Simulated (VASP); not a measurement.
**Cd4S3Te (ordered alloy cell): computed properties**

Method: PBEsol GGA, VASP's PBE PAW potentials (set 64) (plane waves; VASP).

| Property | Value |
|---|---|
| space group | R3m (160) |
| cell | a = 4.2264 Å, b = 4.2264 Å, c = 41.6231 Å, α = 90.00°, β = 90.00°, γ = 120.00° |
| volume per atom | 26.83 Å³/atom |
| band gap (over mesh and band path) | none (metal, semimetal or under 0.01 eV) |
| density | 5.21 g/cm³ |

Cd4S3Te is modelled in the trigonal space group R3m, hexagonal axes (No. 160), Pearson symbol hR8. Lattice parameters: a = b = 4.2264 Å, c = 41.6231 Å, α = β = 90.00°, γ = 120.00°. Cd1 on 3a is coordinated by 1 S at 2.503 Å and 3 Te at 2.735 Å (tetrahedral). Cd2 on 3a has 3 S at 2.555 Å and 1 Te at 2.801 Å (tetrahedral). Cd3 on 3a sees 4 S at 2.530–2.555 Å (tetrahedral). Cd4 on 3a sees 4 S at 2.529–2.555 Å (tetrahedral). Te on 3a is surrounded by 4 Cd at 2.735–2.801 Å (tetrahedral). S1 on 3a is surrounded by 4 Cd at 2.530–2.555 Å (tetrahedral). S2 on 3a sees 4 Cd at 2.529–2.555 Å (tetrahedral). S3 on 3a sees 4 Cd at 2.503–2.555 Å (tetrahedral). (Neighbours: up to the widest gap in distance over summed covalent radii, below 1.35, at either atom; cation-cation and far metal-metal contacts left out.)
(The calculation used a cell of 8 atoms; values per cell refer to that cell.)

PBEsol underestimates band gaps. CdS and CdTe are both semiconductors, so the missing gap here may come from the functional and doesn't show that the real alloy is metallic. Spin-orbit coupling is left out, though it shifts the bands of the heavy elements here.

The structure was generated: Cd4S3Te was put into an ordered model structure (R3m), which need not be its known phase. It was relaxed first. Symmetry was kept, so distortions that lower it aren't found.
